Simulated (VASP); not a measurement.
# SiGe (P1) in VASP: single point with PBEsol

Aim: the single point of SiGe with PBEsol.

All numbers are computed with VASP 6.6.1; they aren't measurements. Logs are shortened: lines on timing, memory, paths and dates and some standing lists are left out, and cuts for length are marked.

## Step 1: The cell of the first run

The typed cell holds 4 atoms: a = 6.799 Å, b = 6.799 Å, c = 6.799 Å, α = 33.56°, β = 33.56°, γ = 33.56°.

## Step 2: Single point, PBEsol

INCAR reads:

```
SYSTEM = SiGe
ALGO     = Normal         ! electronic algorithm
EDIFF    = 1E-6           ! SCF threshold, eV
ENCUT    = 410            ! plane-wave cutoff, eV
GGA      = PS             ! functional
GGA_COMPAT= .FALSE.      
ISIF     = 2              ! what is computed and relaxed
ISMEAR   = -1             ! smearing method
LASPH    = .TRUE.         ! aspherical terms in the spheres
LCHARG   = .FALSE.        ! write CHGCAR
LREAL    = .FALSE.        ! projectors in reciprocal space
LWAVE    = .FALSE.        ! write WAVECAR
NBANDS   = 26             ! bands
NELM     = 120            ! most SCF steps
PREC     = Accurate       ! precision mode
SIGMA    = 0.069          ! smearing width, eV
```

KPOINTS reads:

```
k-points
0
G
  4 4 4
  0 0 0
```

POSCAR reads:

```
SiGe
1.0
    1.9627184941      1.1331760509      6.4105976082
   -1.9627184941      1.1331760509      6.4105976082
    0.0000000000     -2.2663521018      6.4105976082
Si Ge
2 2
Direct
    0.1578513292      0.2188121855      0.1772143321
    0.8165675735      0.8313215997      0.7993566155
    0.6952652746      0.6763247082      0.6868689639
    0.3146268955      0.3042891929      0.3221903994
```

Potentials or basis: VASP PAW PBE potentials, release 64 (Si, Ge_d).

On the command line:

```console
$ cat potpaw_PBE.64/Si/POTCAR potpaw_PBE.64/Ge_d/POTCAR > POTCAR
$ mpirun -np 1 vasp_std > vasp.out
```

OUTCAR:

```text
SYSTEM = SiGe
   EDIFF = 1E-6
   ENCUT = 410
   GGA = PS
   ISIF = 2
   ISMEAR = -1
   LASPH = .TRUE.
   LREAL = .FALSE.
   NELM = 120
   PREC = Accurate

 ion  position               nearest neighbor table
   1  0.158  0.219  0.177-   2 2.31   2 2.34   2 2.46   4 2.49
   2  0.817  0.831  0.799-   1 2.31   1 2.34   1 2.46   3 2.49
   3  0.695  0.676  0.687-   4 2.36   4 2.39   4 2.41   2 2.49
   4  0.315  0.304  0.322-   3 2.36   3 2.39   3 2.41   1 2.49

  LATTYP: Found a trigonal (rhomboedric) cell.
 ALAT       =     6.7994200888
 COS(alpha) =     0.8333511669

  Lattice vectors:

 A1 = (   1.9627184941,   1.1331760509,   6.4105976082)
 A2 = (  -1.9627184941,   1.1331760509,   6.4105976082)
 A3 = (   0.0000000000,  -2.2663521018,   6.4105976082)

Analysis of symmetry for initial positions (statically):
=====================================================================
 Subroutine PRICEL returns:
 Original cell was already a primitive cell.

 Routine SETGRP: Setting up the symmetry group for a
 trigonal (rhombohedral) supercell.

 Subroutine GETGRP returns: Found  1 space group operations
 (whereof  1 operations were pure point group operations)
 out of a pool of 12 trial point group operations.

The static configuration has the point symmetry C_1 .

Analysis of symmetry for dynamics (positions and initial velocities):
=====================================================================
 Subroutine PRICEL returns:
 Original cell was already a primitive cell.

 Routine SETGRP: Setting up the symmetry group for a
 trigonal (rhombohedral) supercell.

 Subroutine GETGRP returns: Found  1 space group operations
 (whereof  1 operations were pure point group operations)
 out of a pool of 12 trial point group operations.

The dynamic configuration has the point symmetry C_1 .

 Subroutine INISYM returns: Found  1 space group operations
 (whereof  1 operations are pure point group operations),
 and found     1 'primitive' translations

----------------------------------------------------------------------------------------

                                     Primitive cell

  volume of cell :      85.5471

  direct lattice vectors                    reciprocal lattice vectors
     1.962718494  1.133176051  6.410597608     0.254748708  0.147079235  0.051997232
    -1.962718494  1.133176051  6.410597608    -0.254748708  0.147079235  0.051997232
     0.000000000 -2.266352102  6.410597608     0.000000000 -0.294158470  0.051997232

  length of vectors
     6.799420089  6.799420089  6.799420089     0.298718794  0.298718794  0.298718794

  position of ions in fractional coordinates (direct lattice)
     0.157851329  0.218812185  0.177214332
     0.816567574  0.831321600  0.799356616
     0.695265275  0.676324708  0.686868964
     0.314626895  0.304289193  0.322190399

  ion indices of the primitive-cell ions
   primitive index   ion index
                 1           1
                 2           2
                 3           3
                 4           4

----------------------------------------------------------------------------------------

 KPOINTS: k-points

Automatic generation of k-mesh.
 Grid dimensions read from file:
 generate k-points for:    4    4    4

 Generating k-lattice:

  Cartesian coordinates                     Fractional coordinates (reciprocal lattice)
     0.063687177  0.036769809  0.012999308     0.250000000 -0.000000000  0.000000000
    -0.063687177  0.036769809  0.012999308    -0.000000000  0.250000000  0.000000000
     0.000000000 -0.073539617  0.012999308     0.000000000  0.000000000  0.250000000

  Length of vectors
     0.074679698  0.074679698  0.074679698

  Shift w.r.t. Gamma in fractional coordinates (k-lattice)
     0.000000000  0.000000000  0.000000000

 Subroutine IBZKPT returns following result:
 ===========================================

 Found     36 irreducible k-points:

 Following reciprocal coordinates:
            Coordinates               Weight
  0.000000  0.000000  0.000000      1.000000
  0.250000  0.000000 -0.000000      2.000000
  0.000000  0.250000 -0.000000      2.000000
 -0.000000 -0.000000  0.250000      2.000000
  0.500000  0.000000 -0.000000      1.000000
  0.000000  0.500000 -0.000000      1.000000
[... 16 lines left out ...]
  0.250000  0.250000  0.250000      2.000000
  0.500000  0.250000  0.250000      2.000000
 [... further k-points ...]
   k-points           NKPTS =     36   k-points in BZ     NKDIM =     36   number of bands    NBANDS=     26
   number of dos      NEDOS =    301   number of ions     NIONS =      4
   total plane-waves  NPLWV = 110592
   dimension x,y,z NGX =    48 NGY =   48 NGZ =   48
   dimension x,y,z NGXF=    96 NGYF=   96 NGZF=   96
   ions per type =               2   2
   NGX,Y,Z   is equivalent  to a cutoff of  11.74, 11.74, 11.74 a.u.
   NGXF,Y,Z  is equivalent  to a cutoff of  23.47, 23.47, 23.47 a.u.
 SYSTEM =  SiGe
   PREC   = accura    normal or accurate (medium, high low for compatibility)
   ISTART =      0    job   : 0-new  1-cont  2-samecut
   ICHARG =      2    charge: 1-file 2-atom 10-const
   ISPIN  =      1    spin polarized calculation?
   LNONCOLLINEAR =      F non collinear calculations
   LSORBIT =      F    spin-orbit coupling
   LASPH  =      T    aspherical Exc in radial PAW
   ENCUT  =  410.0 eV  30.13 Ry    5.49 a.u.  11.23 11.23 11.23*2*pi/ulx,y,z
   NELM   =    120;   NELMIN=  2; NELMDL= -5     # of ELM steps
   EDIFF  = 0.1E-05   stopping-criterion for ELM
   LREAL  =      F    real-space projection
   EDIFFG = 0.1E-04   stopping-criterion for IOM
   NSW    =      0    number of steps for IOM
   IBRION =     -1    ionic relax: 0-MD 1-quasi-New 2-CG
   NFREE  =      0    steps in history (QN), initial steepest desc. (CG)
   ISIF   =      2    stress and relaxation
   ISYM   =      2    0-nonsym 1-usesym 2-fastsym
   POTIM  = 0.5000    time-step for ionic-motion
   TEBEG  =    0.0;   TEEND  =   0.0 temperature during run
   PSTRESS=    0.0 pullay stress
   NELECT =      36.0000    total number of electrons
   NUPDOWN=      -1.0000    fix difference up-down
   EMIN   =  10.00;   EMAX   =-10.00  energy-range for DOS
   EFERMI =   0.00;   METHOD = LEGACY
   ISMEAR =    -1;   SIGMA  =   0.07  broadening in eV -4-tet -1-fermi 0-gaus
   EFERMI_NEDOS =   21; number of points for ismear=-14 and -15
   IALGO  =     38    algorithm
   IMIX   =      4    mixing-type and parameters
     AMIX     =   0.40;   BMIX     =  1.00
     AMIX_MAG =   1.60;   BMIX_MAG =  1.00
  volume/ion in A,a.u.               =      21.39       144.33
  Fermi-wavevector in a.u.,A,eV,Ry     =   1.226800  2.318317 20.477305  1.505039
  Thomas-Fermi vector in A             =   2.361788
   LORBIT       =      0    0 simple, 1 ext, 2 COOP (PROOUT), +10 PAW based schemes
   GGA     = PS    functional components
   LHFCALC =     F    Hartree Fock is set to
   AEXX    =    0.0000 exact exchange contribution
   IVDW    =     0    specifies the selected vdW correction
   LEPSILON=     F    determine dielectric tensor
   LRPA    =     F    only Hartree local field effects (RPA)
 non-spin polarized calculation
  energy-cutoff  :      410.00
  volume of cell :       85.55
 maximum number of plane-waves:      1665
 NGX is ok and might be reduce to    48
   NGX = 23   NGY = 23   NGZ = 23

 number of electron      36.0000012 magnetization

 Free energy of the ion-electron system (eV)
  ---------------------------------------------------
  ext. energy  EPLUGINS =         0.00000000
  ---------------------------------------------------
  free energy    TOTEN  =       -20.93002532 eV

  energy without entropy =      -20.92368945  energy(sigma->0) =      -20.92685739

 E-fermi :   5.6056     XC(G=0):  -9.8459

 val. band max:        5.2407672518   @ k =   0.0000   0.0000   0.0000
 cond. band min:       5.6672064266   @ k =  -0.0000   0.5000   0.5000
 fundamental gap:      0.4264391747
 Fermi energy:         5.6055988748

 k-point     1 :       0.0000    0.0000    0.0000
  band No.  band energies     occupation
      1     -19.2513      2.00000
      2     -19.2349      2.00000
      3     -19.1645      2.00000
      4     -19.1630      2.00000
      5     -19.1052      2.00000
      6     -19.0632      2.00000
[... 18 lines left out ...]
     25       8.8917      0.00000
     26      12.0841      0.00000

 k-point     2 :       0.2500    0.0000   -0.0000
  band No.  band energies     occupation
      1     -19.2612      2.00000
      2     -19.2536      2.00000
      3     -19.1601      2.00000
      4     -19.1236      2.00000
      5     -19.1133      2.00000
      6     -19.0395      2.00000
[... 18 lines left out ...]
     25      10.8936      0.00000
     26      12.0565      0.00000

 k-point     3 :       0.0000    0.2500   -0.0000
  band No.  band energies     occupation
      1     -19.2660      2.00000
      2     -19.2442      2.00000
      3     -19.1577      2.00000
      4     -19.1264      2.00000
      5     -19.1167      2.00000
      6     -19.0379      2.00000
[... 18 lines left out ...]
     25      10.8112      0.00000
     26      11.8277      0.00000

 k-point     4 :      -0.0000   -0.0000    0.2500
  band No.  band energies     occupation
      1     -19.2653      2.00000
      2     -19.2400      2.00000
      3     -19.1540      2.00000
      4     -19.1305      2.00000
      5     -19.1202      2.00000
      6     -19.0363      2.00000
[... 18 lines left out ...]
     25      10.8797      0.00000
     26      11.8461      0.00000
[... 496 lines left out ...]
      1     -19.2653      2.00000
      2     -19.2469      2.00000
      3     -19.1866      2.00000
      4     -19.1304      2.00000
      5     -19.0940      2.00000
      6     -19.0190      2.00000
[... 18 lines left out ...]
     25      14.9185      0.00000
     26      15.0128      0.00000

 k-point    23 :       0.2500    0.2500    0.2500
  band No.  band energies     occupation
      1     -19.2513      2.00000
      2     -19.2349      2.00000
      3     -19.1642      2.00000
      4     -19.1627      2.00000
      5     -19.1051      2.00000
      6     -19.0629      2.00000
[... 18 lines left out ...]
     25       9.2670      0.00000
     26      12.4904      0.00000

 k-point    24 :       0.5000    0.2500    0.2500
  band No.  band energies     occupation
      1     -19.2612      2.00000
      2     -19.2536      2.00000
      3     -19.1601      2.00000
      4     -19.1236      2.00000
      5     -19.1134      2.00000
      6     -19.0395      2.00000
[... 18 lines left out ...]
     25      11.0875      0.00000
     26      11.2758      0.00000

 [... further k-points ...]

------------------------ aborting loop because EDIFF is reached ----------------------------------------

  FORCE on cell =-STRESS in cart. coord.  units (eV):
  Direction    XX          YY          ZZ          XY          YZ          ZX
  --------------------------------------------------------------------------------------
  -------------------------------------------------------------------------------------
  Total        1.2567883      1.1773532     -2.2568079     -0.5119284     -0.0869278      0.2354054
  in kB       23.5378904     22.0501826    -42.2668611     -9.5877050     -1.6280364      4.4088148
  external PRESSURE =       1.1070706 kB  Pullay stress =       0.0000000 kB

 VOLUME and BASIS-vectors are now :
 -----------------------------------------------------------------------------
  energy-cutoff  :      410.00
  volume of cell :       85.55
      direct lattice vectors                 reciprocal lattice vectors
     1.962718494  1.133176051  6.410597608     0.254748708  0.147079235  0.051997232
    -1.962718494  1.133176051  6.410597608    -0.254748708  0.147079235  0.051997232
     0.000000000 -2.266352102  6.410597608     0.000000000 -0.294158470  0.051997232

 POSITION                                       TOTAL-FORCE (eV/Angst)
 -----------------------------------------------------------------------------------
     -0.11965      0.02520      3.55069         1.146996      0.247952      0.693033
     -0.02896      0.05572     15.68831        -1.021704     -0.316853     -0.740721
      0.03717     -0.00243     13.19595        -0.267535     -0.310979      1.034348
      0.02029     -0.02886      6.03305         0.142243      0.379880     -0.986660
 -----------------------------------------------------------------------------------
    total drift:                                0.000065     -0.000021      0.000160

  FREE ENERGIE OF THE ION-ELECTRON SYSTEM (eV)
  ---------------------------------------------------
  free  energy   TOTEN  =       -20.9300253241 eV

  energy  without entropy=      -20.9236894481  energy(sigma->0) =      -20.92685739
```

It took 3.8 min on 1 thread of Intel Xeon 8481C, shared host; peak memory 0.32 GiB.

Results:

```
Free energy            : -20.9300 eV
Pressure               : 0.1 GPa
Largest force          : 1.363 eV/Å
Band gap on the k mesh : zero (bands 18 and 19 overlap by 0.01 eV)
```

Forces on the atoms (eV/Å):
```
Si   1.147  0.248  0.693
Si  -1.022 -0.317 -0.741
Ge  -0.268 -0.311  1.034
Ge   0.142  0.380 -0.987
```

Caveat: the k points lie up to 0.47 Å⁻¹ apart; the atoms stand as in a frame of molecular dynamics; semilocal functionals underestimate gaps, and a narrow one can read as zero; the PAW data sets were made with another functional, which shifts forces and pressure a little.

The gap in the log of VASP goes by the Fermi energy; the results here count the filled bands.